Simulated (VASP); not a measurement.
# SbAs (zincblende type) (F-43m) in VASP: further runs

Runs on SbAs (zincblende type). Level: PBEsol. Tasks: single point.

Everything below comes from runs of VASP 6.6.1. Logs are shortened: lines on timing, memory, paths and dates and some standing lists are left out, and cuts for length are marked.

### 1 The cell of the first run

It takes space group F-43m (No. 216, cubic). The conventional cell has a = 4.737 Å, b = 4.737 Å, c = 4.737 Å, α = 90.00°, β = 90.00°, γ = 90.00°. Sb (site symmetry -43m) has 4 As at 2.05 Å within 2.7 Å. As (site symmetry -43m) has 4 Sb at 2.05 Å within 2.7 Å.

### 2 Single point, PBEsol (volume scaled by 0.4)

INCAR reads:

```
SYSTEM = SbAs
PREC = Accurate
ENCUT = 520
EDIFF = 1E-6
ISMEAR = -1
SIGMA = 0.1
LREAL = .FALSE.
LASPH = .TRUE.
NELM = 100
ALGO = Normal
ISIF = 2
LWAVE = .FALSE.
LCHARG = .TRUE.
GGA = PS
LELF = .TRUE.
LVHAR = .TRUE.
NBANDS = 12
```

KPOINTS reads:

```
regular mesh
0
G
  12 12 12
  0 0 0
```

POSCAR reads:

```
SbAs
1.0
    0.0000000000      2.3685736721      2.3685736721
    2.3685736721      0.0000000000      2.3685736721
    2.3685736721      2.3685736721      0.0000000000
Sb As
1 1
Direct
    0.0000000000      0.0000000000      0.0000000000
    0.2500000000      0.2500000000      0.2500000000
```

Potentials or basis: VASP PAW PBE potentials, release 64 (Sb, As).

Launch:

```console
$ cat potpaw_PBE.64/Sb/POTCAR potpaw_PBE.64/As/POTCAR > POTCAR
$ mpirun -np 1 vasp_std > vasp.out
```

OUTCAR:

```text
SYSTEM = SbAs
   PREC = Accurate
   ENCUT = 520
   EDIFF = 1E-6
   ISMEAR = -1
   LREAL = .FALSE.
   LASPH = .TRUE.
   NELM = 100
   ISIF = 2
   GGA = PS

 ion  position               nearest neighbor table
   1  0.000  0.000  0.000-   2 2.05   2 2.05   2 2.05   2 2.05
   2  0.250  0.250  0.250-   1 2.05   1 2.05   1 2.05   1 2.05

  LATTYP: Found a face centered cubic cell.
 ALAT       =     4.7371473442

  Lattice vectors:

 A1 = (   0.0000000000,   2.3685736721,   2.3685736721)
 A2 = (   2.3685736721,   0.0000000000,   2.3685736721)
 A3 = (   2.3685736721,   2.3685736721,   0.0000000000)

Analysis of symmetry for initial positions (statically):
=====================================================================
 Subroutine PRICEL returns:
 Original cell was already a primitive cell.

 Routine SETGRP: Setting up the symmetry group for a
 face centered cubic supercell.

 Subroutine GETGRP returns: Found 24 space group operations
 (whereof 24 operations were pure point group operations)
 out of a pool of 48 trial point group operations.

The static configuration has the point symmetry T_d .

Analysis of symmetry for dynamics (positions and initial velocities):
=====================================================================
 Subroutine PRICEL returns:
 Original cell was already a primitive cell.

 Routine SETGRP: Setting up the symmetry group for a
 face centered cubic supercell.

 Subroutine GETGRP returns: Found 24 space group operations
 (whereof 24 operations were pure point group operations)
 out of a pool of 48 trial point group operations.

The dynamic configuration has the point symmetry T_d .

 Subroutine INISYM returns: Found 24 space group operations
 (whereof 24 operations are pure point group operations),
 and found     1 'primitive' translations

----------------------------------------------------------------------------------------

                                     Primitive cell

  volume of cell :      26.5761

  direct lattice vectors                    reciprocal lattice vectors
     0.000000000  2.368573672  2.368573672    -0.211097508  0.211097508  0.211097508
     2.368573672  0.000000000  2.368573672     0.211097508 -0.211097508  0.211097508
     2.368573672  2.368573672  0.000000000     0.211097508  0.211097508 -0.211097508

  length of vectors
     3.349669011  3.349669011  3.349669011     0.365631609  0.365631609  0.365631609

  position of ions in fractional coordinates (direct lattice)
     0.000000000  0.000000000  0.000000000
     0.250000000  0.250000000  0.250000000

  ion indices of the primitive-cell ions
[... 80 lines left out ...]
   NFREE  =      0    steps in history (QN), initial steepest desc. (CG)
   ISIF   =      2    stress and relaxation
   ISYM   =      2    0-nonsym 1-usesym 2-fastsym
   POTIM  = 0.5000    time-step for ionic-motion
   TEBEG  =    0.0;   TEEND  =   0.0 temperature during run
   PSTRESS=    0.0 pullay stress
   NELECT =      10.0000    total number of electrons
   NUPDOWN=      -1.0000    fix difference up-down
   EMIN   =  10.00;   EMAX   =-10.00  energy-range for DOS
   EFERMI =   0.00;   METHOD = LEGACY
   ISMEAR =    -1;   SIGMA  =   0.10  broadening in eV -4-tet -1-fermi 0-gaus
   EFERMI_NEDOS =   21; number of points for ismear=-14 and -15
   IALGO  =     38    algorithm
   IMIX   =      4    mixing-type and parameters
     AMIX     =   0.40;   BMIX     =  1.00
     AMIX_MAG =   1.60;   BMIX_MAG =  1.00
  volume/ion in A,a.u.               =      13.29        89.67
  Fermi-wavevector in a.u.,A,eV,Ry     =   1.181892  2.233453 19.005565  1.396870
  Thomas-Fermi vector in A             =   2.318157
   LORBIT       =      0    0 simple, 1 ext, 2 COOP (PROOUT), +10 PAW based schemes
   GGA     = PS    functional components
   LHFCALC =     F    Hartree Fock is set to
   AEXX    =    0.0000 exact exchange contribution
   IVDW    =     0    specifies the selected vdW correction
   LEPSILON=     F    determine dielectric tensor
   LRPA    =     F    only Hartree local field effects (RPA)
 non-spin polarized calculation
  energy-cutoff  :      520.00
  volume of cell :       26.58
 maximum number of plane-waves:       728
 NGX is ok and might be reduce to    28
   NGX = 13   NGY = 13   NGZ = 13

 number of electron      10.0000001 magnetization

 Free energy of the ion-electron system (eV)
  ---------------------------------------------------
  ext. energy  EPLUGINS =         0.00000000
  ---------------------------------------------------
  free energy    TOTEN  =         5.99945160 eV

  energy without entropy =        6.03454712  energy(sigma->0) =        6.01699936

 E-fermi :  17.4005     XC(G=0): -12.8085

 val. band max:       17.3967663874   @ k =  -0.3333   0.4167   0.1667
 cond. band min:      17.4583136076   @ k =   0.5000   0.3333   0.0833
 fundamental gap:      0.0615472202
 Fermi energy:        17.4005499098

 k-point     1 :       0.0000    0.0000    0.0000
  band No.  band energies     occupation
      1      -5.2777      2.00000
      2      13.9287      2.00000
      3      13.9287      2.00000
      4      13.9287      2.00000
      5      16.9766      1.97159
      6      16.9766      1.97159
      7      16.9766      1.97159
      8      17.8483      0.02246
      9      23.5289      0.00000
     10      25.2341      0.00000
     11      25.2341      0.00000
     12      25.4389      0.00000
[... 331 lines left out ...]
 k-point    24 :      -0.4167    0.1667    0.0000
  band No.  band energies     occupation
      1      -1.0691      2.00000
      2       2.6090      2.00000
      3       8.3872      2.00000
      4      10.4802      2.00000
      5      16.4019      1.99991
      6      19.3823      0.00000
      7      19.7438      0.00000
      8      23.5810      0.00000
      9      25.0753      0.00000
     10      25.5248      0.00000
     11      26.8531      0.00000
     12      31.1258      0.00000

 [... further k-points ...]
[... 5 lines left out ...]
  --------------------------------------------------------------------------------------
  -------------------------------------------------------------------------------------
  Total       44.8645382     44.8645382     44.8645382      0.0000000      0.0000000      0.0000000
  in kB     2704.7248806   2704.7248806   2704.7248806      0.0000000      0.0000000      0.0000000
  external PRESSURE =    2704.7248806 kB  Pullay stress =       0.0000000 kB

 VOLUME and BASIS-vectors are now :
 -----------------------------------------------------------------------------
  energy-cutoff  :      520.00
  volume of cell :       26.58
      direct lattice vectors                 reciprocal lattice vectors
     0.000000000  2.368573672  2.368573672    -0.211097508  0.211097508  0.211097508
     2.368573672  0.000000000  2.368573672     0.211097508 -0.211097508  0.211097508
     2.368573672  2.368573672  0.000000000     0.211097508  0.211097508 -0.211097508

 POSITION                                       TOTAL-FORCE (eV/Angst)
 -----------------------------------------------------------------------------------
      0.00000      0.00000      0.00000        -0.000000     -0.000000     -0.000000
      1.18429      1.18429      1.18429         0.000000      0.000000      0.000000
 -----------------------------------------------------------------------------------
    total drift:                                0.000000      0.000000      0.000000

  FREE ENERGIE OF THE ION-ELECTRON SYSTEM (eV)
  ---------------------------------------------------
  free  energy   TOTEN  =         5.9994515974 eV

  energy  without entropy=        6.0345471172  energy(sigma->0) =        6.01699936
```

OSZICAR:

```text
N       E                     dE             d eps       ncg     rms          rms(c)
DAV:   1     0.522427007405E+02    0.52243E+02   -0.42121E+03  1736   0.704E+02
DAV:   2     0.705719439848E+01   -0.45186E+02   -0.43741E+02  2192   0.134E+02
DAV:   3     0.533870285476E+01   -0.17185E+01   -0.17069E+01  2108   0.273E+01
DAV:   4     0.532953792486E+01   -0.91649E-02   -0.91617E-02  2056   0.234E+00
DAV:   5     0.532947840740E+01   -0.59517E-04   -0.59517E-04  2140   0.197E-01    0.121E+01
DAV:   6     0.580681343417E+01    0.47734E+00   -0.25626E-01  1920   0.261E+00    0.764E+00
DAV:   7     0.599390138652E+01    0.18709E+00   -0.29217E-01  2036   0.289E+00    0.115E+00
DAV:   8     0.599944250197E+01    0.55411E-02   -0.29972E-02  1864   0.103E+00    0.689E-02
DAV:   9     0.599944351934E+01    0.10174E-05   -0.73207E-04  2124   0.196E-01    0.449E-02
DAV:  10     0.599944966686E+01    0.61475E-05   -0.37993E-05  1960   0.360E-02    0.100E-02
DAV:  11     0.599945236464E+01    0.26978E-05   -0.45999E-06  2080   0.114E-02    0.780E-03
DAV:  12     0.599945159741E+01   -0.76723E-06   -0.88674E-07  1304   0.589E-03
   1 F= 0.59994516E+01 E0= 0.60169994E+01  d E =-.350955E-01
```

stdout:

```text
POSCAR found type information on POSCAR SbAs
 POSCAR found :  2 types and       2 ions
 scaLAPACK will be used
 -----------------------------------------------------------------------------
|                                                                             |
|                                                                             |
|     You enforced a specific xc type in the INCAR file but a different       |
|     I HOPE YOU KNOW WHAT YOU ARE DOING!                                     |
|                                                                             |
 -----------------------------------------------------------------------------

 LDA part: xc-table for (Slater+PW92), standard interpolation
 POSCAR, INCAR and KPOINTS ok, starting setup
 FFT: planning ... GRIDC
 FFT: planning ... GRID_SOFT
 FFT: planning ... GRID
 WAVECAR not read
 entering main loop
```

Run time: 26 s. Hardware: 1 thread of Intel Xeon Platinum 8259CL at 2.50GHz (Skylake/Cascade Lake), shared host; peak memory 0.17 GiB.

Results:

```
Free energy            : 5.9995 eV
Pressure               : 270.5 GPa
Band gap on the k mesh : zero (band 5 reaches 18.59 eV, above the bottom of band 6 at 14.64 eV)
```

Caveat: the PAW data sets were made with another functional, which shifts forces and pressure a little; spin-orbit coupling is left out, which moves the levels of the heavy elements.

### 3 Single point, PBEsol (volume scaled by 0.4)

INCAR reads:

```
PREC = Accurate
ENCUT = 520
EDIFF = 1E-6
ISMEAR = -1
SIGMA = 0.1
LREAL = False
LASPH = True
NELM = 100
ALGO = Normal
ISIF = 2
LWAVE = False
LCHARG = False
GGA = PS
NBANDS = 12
```

KPOINTS reads:

```
regular mesh
0
Gamma
  12 12 12
```

POSCAR is that of step 2.

Potentials or basis: VASP PAW PBE potentials, release 64 (Sb, As).

Launch:

```console
$ cat potpaw_PBE.64/Sb/POTCAR potpaw_PBE.64/As/POTCAR > POTCAR
$ mpirun -np 1 vasp_std > vasp.out
```

It took 40 s on 1 thread of Intel Xeon Platinum 8259CL at 2.50GHz (Skylake/Cascade Lake), shared host; peak memory 0.17 GiB.

The run converged. Its results:

```yaml
Free_energy: 5.9995 eV
Pressure: 270.5 GPa
Band_gap_on_the_k_mesh: zero (band 5 reaches 18.59 eV, above the bottom of band 6 at 14.64 eV)
```

Levels at points of the mesh, in eV from the Fermi level:
| k point | band 3 | band 4 | band 5 | band 6 | band 7 | band 8 |
| --- | --- | --- | --- | --- | --- | --- |
| (0.00, 0.00, 0.00) | -3.47 | -3.47 | -0.42 | -0.42 | -0.42 | 0.45 |
| (0.50, 0.00, 0.00) | -6.18 | -6.18 | -1.03 | 0.86 | 0.86 | 3.43 |
| (0.50, 0.50, 0.00) | -9.34 | -9.34 | -3.61 | -2.76 | 10.12 | 11.03 |

Caveat: the PAW data sets were made with another functional, which shifts forces and pressure a little; spin-orbit coupling is left out, which moves the levels of the heavy elements.
